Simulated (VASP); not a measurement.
# BeB3 (Pm-3m) in VASP: notebook, part 2 of 2

VASP 6.6.1. The steps go on from the part before.

## Step 4: Single point, PBE (species swapped into the CeTl3 type (Pm-3m, No. 221))

The input, INCAR:

```
PREC = Accurate ; ENCUT = 520
EDIFF = 1E-6 ; ISMEAR = 0
SIGMA = 0.1 ; LREAL = F
LASPH = T ; NELM = 100
ALGO = Normal ; ISIF = 2
LWAVE = F ; LCHARG = T
GGA = PE ; LELF = T
LVHAR = T ; NBANDS = 14
```

The input, KPOINTS:

```
regular mesh
0
Gamma
  6 6 6
```

The input, POSCAR:

```
BeB3
1.0
    2.9194588928      0.0000000000      0.0000000000
    0.0000000000      2.9194588928      0.0000000000
    0.0000000000      0.0000000000      2.9194588928
Be B
1 3
Direct
    0.0000000000      0.0000000000      0.0000000000
    0.0000000000      0.5000000000      0.5000000000
    0.5000000000      0.5000000000      0.0000000000
    0.5000000000      0.0000000000      0.5000000000
```

Potentials or basis: VASP PAW PBE potentials, release 64 (Be, B).

On the command line:

```sh
$ cat potpaw_PBE.64/Be/POTCAR potpaw_PBE.64/B/POTCAR > POTCAR
$ mpirun -np 1 vasp_std > vasp.out
```

OUTCAR:

```text
PREC = Accurate
   ENCUT = 520
   EDIFF = 1E-6
   ISMEAR = 0
   LREAL = F
   LASPH = T
   NELM = 100
   ISIF = 2
   GGA = PE

 ion  position               nearest neighbor table
   1  0.000  0.000  0.000-   2 2.06   3 2.06   4 2.06   2 2.06   4 2.06   2 2.06   3 2.06   2 2.06
                             3 2.06   4 2.06   4 2.06   3 2.06
   2  0.000  0.500  0.500-   1 2.06   3 2.06   4 2.06   1 2.06   3 2.06   1 2.06   4 2.06   1 2.06
                             3 2.06   4 2.06   3 2.06   4 2.06
   3  0.500  0.500  0.000-   1 2.06   2 2.06   4 2.06   2 2.06   4 2.06   1 2.06   4 2.06   4 2.06
                             1 2.06   2 2.06   2 2.06   1 2.06
   4  0.500  0.000  0.500-   1 2.06   2 2.06   3 2.06   1 2.06   3 2.06   2 2.06   3 2.06   3 2.06
                             1 2.06   2 2.06   1 2.06   2 2.06

  LATTYP: Found a simple cubic cell.
 ALAT       =     2.9194588928

  Lattice vectors:

 A1 = (   2.9194588928,   0.0000000000,   0.0000000000)
 A2 = (   0.0000000000,   2.9194588928,   0.0000000000)
 A3 = (   0.0000000000,   0.0000000000,   2.9194588928)

Analysis of symmetry for initial positions (statically):
=====================================================================
 Subroutine PRICEL returns:
 Original cell was already a primitive cell.
[... 193 lines left out ...]
     14      25.9378      0.00000
[... 309 lines left out ...]
      1       0.5462      2.00000
      2       1.2313      2.00000
      3       1.2313      2.00000
      4       1.2313      2.00000
      5       4.4600      2.00000
      6       4.4600      2.00000
      7       4.4600      2.00000
      8      10.0492      0.00000
      9      22.4772      0.00000
     10      22.4772      0.00000
     11      22.4772      0.00000
     12      22.5513      0.00000
     13      22.5513      0.00000
     14      26.8599      0.00000

------------------------ aborting loop because EDIFF is reached ----------------------------------------

  FORCE on cell =-STRESS in cart. coord.  units (eV):
  Direction    XX          YY          ZZ          XY          YZ          ZX
  --------------------------------------------------------------------------------------
  -------------------------------------------------------------------------------------
  Total       -0.0023662     -0.0023662     -0.0023662     -0.0000000      0.0000000     -0.0000000
  in kB       -0.1523547     -0.1523547     -0.1523547     -0.0000000      0.0000000     -0.0000000
  external PRESSURE =      -0.1523547 kB  Pullay stress =       0.0000000 kB

 VOLUME and BASIS-vectors are now :
 -----------------------------------------------------------------------------
  energy-cutoff  :      520.00
  volume of cell :       24.88
      direct lattice vectors                 reciprocal lattice vectors
     2.919458893  0.000000000  0.000000000     0.342529228  0.000000000  0.000000000
     0.000000000  2.919458893  0.000000000     0.000000000  0.342529228  0.000000000
     0.000000000  0.000000000  2.919458893     0.000000000  0.000000000  0.342529228

 POSITION                                       TOTAL-FORCE (eV/Angst)
 -----------------------------------------------------------------------------------
      0.00000      0.00000      0.00000         0.000000      0.000000      0.000000
      0.00000      1.45973      1.45973         0.000000      0.000000      0.000000
      1.45973      1.45973      0.00000         0.000000      0.000000      0.000000
      1.45973      0.00000      1.45973         0.000000      0.000000      0.000000
 -----------------------------------------------------------------------------------
    total drift:                                0.000000     -0.000000     -0.000000

  FREE ENERGIE OF THE ION-ELECTRON SYSTEM (eV)
  ---------------------------------------------------
  free  energy   TOTEN  =       -20.4451347723 eV

  energy  without entropy=      -20.4416677427  energy(sigma->0) =      -20.44340126
```

OSZICAR:

```text
N       E                     dE             d eps       ncg     rms          rms(c)
DAV:   1     0.106034850651E+02    0.10603E+02   -0.52397E+03   560   0.686E+02
DAV:   2    -0.197173225390E+02   -0.30321E+02   -0.28715E+02   752   0.142E+02
DAV:   3    -0.205101021706E+02   -0.79278E+00   -0.78900E+00   754   0.176E+01
DAV:   4    -0.205119099343E+02   -0.18078E-02   -0.18072E-02   620   0.967E-01
DAV:   5    -0.205119169469E+02   -0.70126E-05   -0.70121E-05   668   0.502E-02    0.304E+00
DAV:   6    -0.204654019162E+02    0.46515E-01   -0.53757E-03   590   0.632E-01    0.185E+00
DAV:   7    -0.204451940562E+02    0.20208E-01   -0.84643E-03   694   0.739E-01    0.647E-02
DAV:   8    -0.204451345282E+02    0.59528E-04   -0.20235E-04   656   0.958E-02    0.151E-02
DAV:   9    -0.204451347723E+02   -0.24404E-06   -0.54158E-06   662   0.164E-02
   1 F= -.20445135E+02 E0= -.20443401E+02  d E =-.346703E-02
```

stdout:

```text
POSCAR found type information on POSCAR BeB
 POSCAR found :  2 types and       4 ions
 scaLAPACK will be used
 LDA part: xc-table for (Slater+PW92), standard interpolation
 POSCAR, INCAR and KPOINTS ok, starting setup
 FFT: planning ... GRIDC
 FFT: planning ... GRID_SOFT
 FFT: planning ... GRID
 WAVECAR not read
 entering main loop
```

It took 2.8 s on 1 thread of Intel Xeon 6975P-C (Granite Rapids), shared host; peak memory 0.13 GiB.

What came out:

- Free energy: -20.4451 eV
- Pressure: 0.0 GPa
- Band gap on the k mesh: none (metal or under the smearing width)

## Step 5: Relaxation of cell and atoms, PBE (species swapped into the CeTl3 type (Pm-3m, No. 221))

The input, INCAR:

```
SYSTEM = BeB3
  ALGO = Fast
  EDIFF = 1E-7
  EDIFFG = -0.04
  ENCUT = 600
  GGA = PE
  IBRION = 2
  ISIF = 3
  ISMEAR = 0
  LASPH = .True.
  LCHARG = .False.
  LREAL = .False.
  LWAVE = .False.
  NELM = 60
  NSW = 90
  PREC = Accurate
  SIGMA = 0.1
```

The input, KPOINTS:

```
k-points
0
Gamma
  6 6 6
  0 0 0
```

The input, POSCAR:

```
BeB3
1.0
    2.9802289300      0.0000000000      0.0000000000
    0.0000000000      2.9802289300      0.0000000000
    0.0000000000      0.0000000000      2.9802289300
Be B
1 3
Direct
    0.0000000000      0.0000000000      0.0000000000
    0.0000000000      0.5000000000      0.5000000000
    0.5000000000      0.5000000000      0.0000000000
    0.5000000000      0.0000000000      0.5000000000
```

On the command line:

```sh
$ cat potpaw_PBE.64/Be/POTCAR potpaw_PBE.64/B/POTCAR > POTCAR
$ mpirun -np 1 vasp_std > vasp.out
```

Wall time 5.6 s (1 thread of Intel Xeon 6975P-C (Granite Rapids), shared host); peak memory 0.13 GiB.

It converged, with:

- Free energy: -20.4491 eV
- Relaxed volume: 6.22 Å³/atom
- Relaxed cell: a = 2.919 Å, b = 2.919 Å, c = 2.919 Å, α = 90.00°, β = 90.00°, γ = 90.00°
- Space group after relaxing (to 0.05 Å): Pm-3m (No. 221)
- Energy gained by relaxing: 16.8 meV/atom
- Ionic steps: 3
- Pressure after relaxing: 0.0 GPa
- Band gap on the k mesh: none (metal or under the smearing width)

Step by step:
```
step  energy change (eV)  largest force (eV/Å)  pressure (GPa)  volume (Å³)
   1              0.0000                0.0000          -12.81        26.47
   2             -0.0626                0.0000            3.75        24.49
   3             -0.0671                0.0000            0.03        24.87
```

Final structure:
```
CELL_PARAMETERS angstrom
2.91912 0.00000 0.00000
0.00000 2.91912 0.00000
0.00000 0.00000 2.91912
ATOMIC_POSITIONS crystal
Be 0.00000 0.00000 0.00000
B 0.00000 0.50000 0.50000
B 0.50000 0.50000 0.00000
B 0.50000 0.00000 0.50000
```

Levels at points of the mesh, in eV from the Fermi level:
```csv
k point,band 2,band 3,band 4,band 5,band 6,band 7,band 8,band 9
"(0.00, 0.00, 0.00)",-5.80,-5.80,-5.80,0.10,0.10,3.67,6.28,6.28
"(0.50, 0.00, 0.00)",-13.14,-2.30,-2.30,-1.05,-1.05,0.77,1.84,4.28
"(0.50, 0.50, 0.00)",-10.53,-10.53,-9.03,1.69,1.70,1.70,4.95,5.61
"(0.50, 0.50, 0.50)",-8.36,-8.36,-8.36,-5.13,-5.13,-5.13,0.46,12.90
```

## Step 6: Single point, PBE (species swapped into the CeTl3 type (Pm-3m, No. 221))

The input, INCAR:

```
PREC = Accurate ; ENCUT = 520
EDIFF = 1E-6 ; ISMEAR = 0
SIGMA = 0.1 ; LREAL = F
LASPH = T ; NELM = 100
ALGO = Normal ; ISIF = 2
LWAVE = F ; LCHARG = F
GGA = PE ; NBANDS = 14
```

The input, KPOINTS:

```
Automatic mesh
0
Gamma
  6 6 6
```

POSCAR is that of step 5.

Potentials or basis: VASP PAW PBE potentials, release 64 (Be, B).

On the command line:

```sh
$ cat potpaw_PBE.64/Be/POTCAR potpaw_PBE.64/B/POTCAR > POTCAR
$ mpirun -np 1 vasp_std > vasp.out
```

Run time: 2.6 s. Hardware: 1 thread of Intel Xeon 6975P-C (Granite Rapids), shared host; peak memory 0.13 GiB.

It converged, with:

| Property | Result |
| --- | --- |
| Free energy | -20.3795 eV |
| Pressure | -12.8 GPa |
| Band gap on the k mesh | none (metal or under the smearing width) |

Levels at points of the mesh, in eV from the Fermi level:
| k point | band 3 | band 4 | band 5 | band 6 | band 7 | band 8 | band 9 | band 10 |
| --- | --- | --- | --- | --- | --- | --- | --- | --- |
| (0.00, 0.00, 0.00) | -5.44 | -5.44 | -0.04 | -0.04 | 3.58 | 6.01 | 6.01 | 6.01 |
| (0.50, 0.00, 0.00) | -2.10 | -2.10 | -0.89 | -0.89 | 0.87 | 1.93 | 3.70 | 7.21 |
| (0.50, 0.50, 0.00) | -10.07 | -8.56 | 1.71 | 1.71 | 1.71 | 4.90 | 5.19 | 5.75 |
| (0.50, 0.50, 0.50) | -7.86 | -7.86 | -5.06 | -5.06 | -5.06 | 0.39 | 12.23 | 12.23 |

## Step 7: Summary

| task | cell | k mesh | cutoff (eV) | gap on the mesh (eV) | pressure (GPa) |
| --- | --- | --- | --- | --- | --- |
| single point | species swapped into the CeTl3 type (Pm-3m, No. 221) | 16 × 16 × 16 | 520 | none | 0.2 |
| relaxation of cell and atoms | relaxed from: species swapped into the CeTl3 type (Pm-3m, No. 221) | 16 × 16 × 16 | 600 | none | 0.1 |
| single point | species swapped into the CeTl3 type (Pm-3m, No. 221) | 6 × 6 × 6 | 520 | none | -12.8 |
| relaxation of cell and atoms | relaxed from: species swapped into the CeTl3 type (Pm-3m, No. 221) | 6 × 6 × 6 | 600 | none | 0.0 |

Alike in all rows: level PBE; potentials or basis VASP PAW PBE potentials, release 64 (Be, B); no spin polarisation; smearing gaussian 0.1 eV.

Caveats: the relaxation stopped at its first step, so nothing moved (some runs).

Absolute energies hang on the potentials; compare differences alone.
